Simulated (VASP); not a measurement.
Input:

```xyz
3
Lattice="1.8296 -3.1690 0.0000 1.8296 3.1690 0.0000 0.0000 0.0000 5.9672" Properties=species:S:1:pos:R:3 pbc="T T T"
Sn     0.0000     0.0000     0.0000
S      1.8296     1.0563     1.4617
S      1.8296    -1.0563     4.5055
```

Method: r2SCAN meta-GGA, VASP's PBE PAW potentials (set 64) (plane waves; VASP). Settings: 480 eV cut-off, 6×6×4 Γ-centred mesh, Gaussian smearing of 0.050 eV, potentials Sn_d S.

Question: Predict the energy per atom (σ→0), pressure.

Answer: 
```
Item                             Value
---------------------  ---------------
energy per atom (σ→0)  -14.072 eV/atom
pressure                      1.02 GPa
```

Only differences to runs with the same potentials and settings are physical.

The compound is SnS2 in the 1T layered structure. It was relaxed first under an external pressure of 1 GPa.
